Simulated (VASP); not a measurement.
Consider the following.

```yaml
crystal:
  lattice:
    - [0.00000, 2.45244, 2.48923]
    - [2.45244, 0.00000, 2.48923]
    - [2.45244, 2.45244, 0.00000]
  atoms:
    - { symbol: Y, position: [0.00000, 0.00000, 0.00000] }
    - { symbol: N, position: [0.50000, 0.50000, 0.50000] }
```

Method: PBE GGA, VASP's PBE PAW potentials (set 64) (plane waves; VASP). Run with 600 eV cut-off, 8×8×8 Γ-centred mesh, Gaussian smearing of 0.050 eV, potentials Y_sv N.

**Question.** Give the stress tensor in GPa (positive for a compressed cell).

**Answer.** 
```
-1.30   0.00   0.00
 0.00  -1.30   0.00
 0.00   0.00  -4.40
```
The pressure is its mean diagonal, -2.33 GPa.

The compound is YN in the rock salt structure. This cell was strained or had an atom moved on purpose.
